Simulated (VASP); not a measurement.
Consider the following.

```
CELL_PARAMETERS angstrom
      3.89444     0.00000     0.00000
      0.00000     3.89444     0.00000
      0.00000     0.00000     3.89444
ATOMIC_POSITIONS crystal
  Tl 0.00000 0.00000 0.00000
  Cl 0.50000 0.50000 0.50000
```

All values below come from AM05 GGA, VASP's PBE PAW potentials (set 64) (plane waves; VASP 6.6.1). Run with 520 eV cut-off, 7×7×7 Γ-centred mesh, Gaussian smearing of 0.050 eV, potentials Tl_d Cl.

Question: Give the stress tensor in GPa (positive for a compressed cell).

Answer: 
```
-1.24   0.00   0.00
 0.00  -1.24   0.00
 0.00   0.00  -1.24
```
The pressure is its mean diagonal, -1.24 GPa.

The compound is TlCl in the CsCl type structure. This cell is one point of a volume scan, at 1.06 of the reference volume.
